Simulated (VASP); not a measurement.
```xyz
2
Lattice="0.0000 2.7911 2.7911 2.7911 0.0000 2.7911 2.7911 2.7911 0.0000" Properties=species:S:1:pos:R:3 pbc="T T T"
Cu     0.0000     0.0000     0.0000
Br     1.3956     1.3956     1.3956
```

These are PBEsol GGA, VASP's PBE PAW potentials (set 64) (plane waves; VASP 6.6.1) values and carry that method's errors. Run with 400 eV cut-off, Gaussian smearing of 0.050 eV, potentials Cu Br.

Task: Give the energies of bands 2 to 11 at the high-symmetry points, in eV from the valence-band maximum.

Result: 
```json
[
 {"band": "2", "Γ": "-4.54", "X": "-6.45", "U": "-6.10", "L": "-6.50", "W": "-5.89"},
 {"band": "3", "Γ": "-4.54", "X": "-4.67", "U": "-5.34", "L": "-4.52", "W": "-5.49"},
 {"band": "4", "Γ": "-4.54", "X": "-4.67", "U": "-4.60", "L": "-4.52", "W": "-4.77"},
 {"band": "5", "Γ": "-1.81", "X": "-1.92", "U": "-2.01", "L": "-1.75", "W": "-1.97"},
 {"band": "6", "Γ": "-1.81", "X": "-1.71", "U": "-1.76", "L": "-1.75", "W": "-1.89"},
 {"band": "7", "Γ": "0.00", "X": "-1.66", "U": "-1.65", "L": "-1.70", "W": "-1.67"},
 {"band": "8", "Γ": "0.00", "X": "-1.41", "U": "-1.37", "L": "-0.69", "W": "-1.47"},
 {"band": "9", "Γ": "0.00", "X": "-1.41", "U": "-1.15", "L": "-0.69", "W": "-1.09"},
 {"band": "10", "Γ": "0.44", "X": "2.90", "U": "3.65", "L": "2.44", "W": "4.87"},
 {"band": "11", "Γ": "6.00", "X": "3.86", "U": "5.09", "L": "6.49", "W": "5.22"}
]
```

The gap is direct, 0.44 eV, from the valence maximum at Γ to the conduction minimum at Γ.

The compound is CuBr in the zinc blende structure. It was relaxed first, which changed the volume by -6 %.
